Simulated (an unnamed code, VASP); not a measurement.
# ZnSiTe3 (perovskite type (invented)): VASP beside the unnamed code

One calculation is typed for both programs; each brings its own data sets. How far apart do they land? The cell is generated by rule, not measured, and may not be a known phase. The cell is taken from a series of runs on this material, whose earlier steps may have relaxed, scaled, displaced or heated it; both programs get it as it stands.

Main program and level: unnamed code; plane waves, with VASP 6.6.1 beside it; PBEsol.

## 1. The structure

Symmetry: Pm-3m, No. 221, cubic system. The conventional cell has a = 5.220 Å, b = 5.220 Å, c = 5.220 Å, α = 90.00°, β = 90.00°, γ = 90.00°. Nearest to Zn lie 12 Te at 3.69 Å. Nearest to Si lie 6 Te at 2.61 Å. Nearest to Te lie 2 Si at 2.61 Å. Farther neighbours and most contacts between anions are not listed.

## 2. VASP: relaxation of cell and atoms, PBEsol

The relaxed volume is the usual yardstick between codes: in a stiff, nearly cubic crystal its relative difference is about their pressure difference at one cell divided by the bulk modulus.

Lines of VASP's logs that name or quote its potential files are left out.

INCAR

```
SYSTEM = ZnSiTe3
PREC = Accurate
ENCUT = 500
EDIFF = 1E-07
NELM = 120
ISMEAR = 0
SIGMA = 0.1
LREAL = .FALSE.
ALGO = Normal
GGA = PS
NBANDS = 23
LORBIT = 11
LWAVE = .FALSE.
LCHARG = .FALSE.
ISIF = 3
IBRION = 2
NSW = 80
EDIFFG = -0.005
LASPH = .TRUE.
GGA_COMPAT = .FALSE.
NELMIN = 4
KPAR = 2
```

POSCAR

```
ZnSiTe3
1.0
    5.2200000000      0.0000000000      0.0000000000
    0.0000000000      5.2200000000      0.0000000000
    0.0000000000      0.0000000000      5.2200000000
Zn Si Te
1 1 3
Direct
    0.0000000000      0.0000000000      0.0000000000
    0.5000000000      0.5000000000      0.5000000000
    0.5000000000      0.5000000000      0.0000000000
    0.5000000000      0.0000000000      0.5000000000
    0.0000000000      0.5000000000      0.5000000000
```

KPOINTS

```
Automatic mesh
0
Gamma
8 8 8
0 0 0
```

Potentials, in the order of the species: Zn, Si and Te (PBE family, release 64).

Command:

```sh
$ mpirun -np 2 vasp_std
```

Numbers of over 12 decimals in the logs are rounded to 6 here.

Output:

```text
[banner, memory and clock lines left out]
running    2 mpi-ranks, on    1 nodes
 distrk:  each k-point on    1 cores,    2 groups
 distr:  one band on    1 cores,    1 groups

 POSCAR found type information on POSCAR ZnSiTe
 POSCAR found :  3 types and       5 ions
|                                                                             |
|               ----> ADVICE to this user running VASP <----                  |
|                                                                             |
|     You enforced a specific xc type in the INCAR file but a different       |
|     [... a line on the potential file left out ...]
|     I HOPE YOU KNOW WHAT YOU ARE DOING!                                     |
|                                                                             |

 LDA part: xc-table for (Slater+PW92), standard interpolation
 POSCAR, INCAR and KPOINTS ok, starting setup
 FFT: planning ... GRIDC
 FFT: planning ... GRID_SOFT
 FFT: planning ... GRID
 WAVECAR not read
 entering main loop
       N       E                     dE             d eps       ncg     rms          rms(c)
DAV:   1     0.179113434300E+03    0.17911E+03   -0.13588E+04  1610   0.130E+03
DAV:   2    -0.852764138534E+00   -0.17997E+03   -0.17236E+03  1850   0.261E+02
DAV:   3    -0.153217611826E+02   -0.14469E+02   -0.14072E+02  1988   0.746E+01
DAV:   4    -0.156637631914E+02   -0.34200E+00   -0.34118E+00  1907   0.120E+01
DAV:   5    -0.156731515795E+02   -0.93884E-02   -0.93876E-02  2261   0.194E+00    0.114E+01
DAV:   6    -0.154516100601E+02    0.22154E+00   -0.71251E-01  1935   0.115E+01    0.652E+00
DAV:   7    -0.154415834125E+02    0.10027E-01   -0.17042E-01  1991   0.395E+00    0.212E+00
DAV:   8    -0.154383885996E+02    0.31948E-02   -0.17230E-02  1869   0.130E+00    0.589E-01
DAV:   9    -0.154383330342E+02    0.55565E-04   -0.16973E-03  1933   0.229E-01    0.189E-01
DAV:  10    -0.154382941114E+02    0.38923E-04   -0.16743E-04  1862   0.729E-02    0.613E-02
DAV:  11    -0.154382929560E+02    0.11555E-05   -0.13888E-05  2030   0.269E-02    0.118E-02
DAV:  12    -0.154382917320E+02    0.12240E-05   -0.32186E-06  1871   0.919E-03    0.313E-03
DAV:  13    -0.154382915477E+02    0.18435E-06   -0.32851E-07  1960   0.278E-03    0.489E-03
DAV:  14    -0.154382915453E+02    0.23938E-08   -0.15982E-08  1141   0.997E-04
   1 F= -.15438292E+02 E0= -.15431869E+02  d E =-.154383E+02
 curvature:   0.00 expect dE= 0.000E+00 dE for cont linesearch  0.000E+00
 trial: gam= 0.00000 g(F)=  0.000E+00 g(S)=  0.385E-02 ort = 0.000E+00 (trialstep = 0.100E+01)
 search vector abs. value=  0.385E-02
 bond charge predicted
       N       E                     dE             d eps       ncg     rms          rms(c)
DAV:   1    -0.154640657783E+02   -0.25774E-01   -0.39742E-01  1883   0.580E+00    0.114E+00
DAV:   2    -0.154438076945E+02    0.20258E-01   -0.90127E-02  1813   0.389E+00    0.403E-01
DAV:   3    -0.154408198070E+02    0.29879E-02   -0.40399E-03  1799   0.401E-01    0.200E-01
DAV:   4    -0.154400575632E+02    0.76224E-03   -0.87479E-04  1921   0.221E-01    0.951E-02
DAV:   5    -0.154399862949E+02    0.71268E-04   -0.56833E-05  1903   0.631E-02    0.884E-02
DAV:   6    -0.154399476887E+02    0.38606E-04   -0.22167E-05  1947   0.511E-02    0.739E-03
DAV:   7    -0.154399471725E+02    0.51620E-06   -0.64141E-06  2045   0.178E-02    0.260E-03
DAV:   8    -0.154399472127E+02   -0.40186E-07   -0.46576E-07  1682   0.410E-03
   2 F= -.15439947E+02 E0= -.15433414E+02  d E =-.165567E-02
 trial-energy change:   -0.001656  1 .order   -0.001617   -0.003854    0.000620
 step:   0.8674(harm=  0.8614)  dis= 0.00000  next Energy=   -15.439988 (dE=-0.170E-02)
 bond charge predicted
       N       E                     dE             d eps       ncg     rms          rms(c)
DAV:   1    -0.154404095843E+02   -0.46241E-03   -0.70050E-03  1876   0.785E-01    0.151E-01
DAV:   2    -0.154400558188E+02    0.35377E-03   -0.15063E-03  1785   0.457E-01    0.548E-02
DAV:   3    -0.154400015442E+02    0.54275E-04   -0.60775E-05  1806   0.434E-02    0.265E-02
DAV:   4    -0.154399868893E+02    0.14655E-04   -0.14414E-05  1933   0.289E-02    0.132E-02
DAV:   5    -0.154399854902E+02    0.13991E-05   -0.10279E-06  1871   0.868E-03    0.121E-02
DAV:   6    -0.154399849089E+02    0.58131E-06   -0.37067E-07  1895   0.683E-03    0.101E-03
DAV:   7    -0.154399848978E+02    0.11074E-07   -0.87368E-08  1075   0.191E-03
   3 F= -.15439985E+02 E0= -.15433467E+02  d E =-.169335E-02
 curvature:  -0.43 expect dE=-0.798E-08 dE for cont linesearch -0.798E-08
 trial: gam=-0.00219 g(F)=  0.260E-66 g(S)=  0.186E-07 ort = 0.846E-05 (trialstep = 0.973E+00)
 search vector abs. value=  0.100E-09
 reached required accuracy - stopping structural energy minimisation
```

Parts of OUTCAR (step 2):

```text
ion  position               nearest neighbor table
   1  0.000  0.000  0.000-
   2  0.500  0.500  0.500-   3 2.61   4 2.61   5 2.61   3 2.61   4 2.61   5 2.61
   3  0.500  0.500  0.000-   2 2.61   2 2.61
   4  0.500  0.000  0.500-   2 2.61   2 2.61
   5  0.000  0.500  0.500-   2 2.61   2 2.61

  LATTYP: Found a simple cubic cell.
 ALAT       =     5.2200000000

 Subroutine GETGRP returns: Found 48 space group operations
 (whereof 48 operations were pure point group operations)

The static configuration has the point symmetry O_h .

 Found     35 irreducible k-points:

   k-points           NKPTS =     35   k-points in BZ     NKDIM =     35   number of bands    NBANDS=     23

   dimension x,y,z NGX =    40 NGY =   40 NGZ =   40
   dimension x,y,z NGXF=    80 NGYF=   80 NGZF=   80

   ENCUT  =  500.0 eV  36.75 Ry    6.06 a.u.   9.52  9.52  9.52*2*pi/ulx,y,z

   NELECT =      34.0000    total number of electrons

 k-points in reciprocal lattice and weights: Automatic mesh
   0.00000000  0.00000000  0.00000000       0.002
   0.12500000  0.00000000  0.00000000       0.012
   0.25000000  0.00000000  0.00000000       0.012
   0.37500000  0.00000000  0.00000000       0.012
   0.50000000  0.00000000  0.00000000       0.006
   0.12500000  0.12500000  0.00000000       0.023
   0.25000000  0.12500000  0.00000000       0.047
   0.37500000  0.12500000  0.00000000       0.047
   0.50000000  0.12500000  0.00000000       0.023
[...]
0.50000000  0.50000000  0.37500000       0.012
   0.50000000  0.50000000  0.50000000       0.002

 average (electrostatic) potential at core
       1 -33.4543       2 -85.0291       3 -89.4173       4 -89.4173       5 -89.4173

 E-fermi :   4.8020

 k-point     1 :       0.0000    0.0000    0.0000
  band No.  band energies     occupation
    ...
     15       4.1648      2.00000
     16       4.1648      2.00000
     17       4.1784      2.00000
     18       4.1784      2.00000
     19       4.1784      2.00000
     20       8.6086      0.00000
     21       8.6086      0.00000
     22       8.6086      0.00000
     23       9.7095      0.00000

 k-point     2 :       0.1250    0.0000    0.0000
  band No.  band energies     occupation
    ...
     14       3.9202      2.00000
     15       3.9202      2.00000
     16       4.0548      2.00000
     17       4.2029      2.00000
     18       4.2029      2.00000
     19       4.9110      0.12335
     20       8.6479      0.00000
     21       9.0248      0.00000
     22       9.0248      0.00000
     23       9.5089      0.00000

 k-point     3 :       0.2500    0.0000    0.0000
  band No.  band energies     occupation
    ...
     14       3.4021      2.00000
     15       3.4021      2.00000
     16       3.8169      2.00000
     17       4.2807      2.00000
     18       4.2807      2.00000
     19       5.7840      0.00000
     20       8.6149      0.00000
     21       8.7512      0.00000
     22       9.6955      0.00000
     23       9.6955      0.00000

  Total       -0.0008009     -0.0008009     -0.0008009     -0.0000000      0.0000000     -0.0000000
  in kB       -0.0091048     -0.0091048     -0.0091048     -0.0000000      0.0000000     -0.0000000
  external PRESSURE =      -0.0091048 kB  Pullay stress =       0.0000000 kB

  energy-cutoff  :      500.00
  volume of cell :      140.94
      direct lattice vectors                 reciprocal lattice vectors
     5.204059097  0.000000000  0.000000000     0.192157695  0.000000000 -0.000000000
    -0.000000000  5.204059097 -0.000000000    -0.000000000  0.192157695  0.000000000
     0.000000000 -0.000000000  5.204059097    -0.000000000  0.000000000  0.192157695

 POSITION                                       TOTAL-FORCE (eV/Angst)
 -----------------------------------------------------------------------------------
      0.00000      0.00000      0.00000         0.000000      0.000000      0.000000
      2.60203      2.60203      2.60203         0.000000      0.000000      0.000000
      2.60203      2.60203      0.00000        -0.000000      0.000000      0.000000
      2.60203      0.00000      2.60203        -0.000000     -0.000000      0.000000
     -0.00000      2.60203      2.60203         0.000000     -0.000000      0.000000
 -----------------------------------------------------------------------------------
    total drift:                                0.000000     -0.000000     -0.000000

  FREE ENERGIE OF THE ION-ELECTRON SYSTEM (eV)
  ---------------------------------------------------
  free  energy   TOTEN  =       -15.4399848978 eV

  energy  without entropy=      -15.4269491699  energy(sigma->0) =      -15.43346703

 reached required accuracy - stopping structural energy minimisation

 total charge
# of ion       s       p       d       tot
------------------------------------------
    1        0.688   0.084   9.749  10.521
    2        0.812   0.768   0.000   1.579
    3        1.407   1.876   0.046   3.329
    4        1.407   1.876   0.046   3.329
    5        1.407   1.876   0.046   3.329
--------------------------------------------------
tot          5.721   6.479   9.887  22.087

[... 3 further parts left out ...]
```

The run keeps the 48 symmetry operations of its start, so it cannot find a distortion of lower symmetry.

(Continued in part 2 of 2.)

[Lines on the potential files, build, host, timing and source positions are cut from VASP's logs without a mark.]

[Logs are printed without paths, hosts, clocks, repeated set-up lines and the standing remarks that a program may print on its own settings, such as how far it seeks lower states.]

[Hosts, paths, dates, database ids (printed as entryN), source tags and the programs' standing remarks are cut or masked in the printed files.]

[VASP runs that did not converge can be left out without a line of their own.]
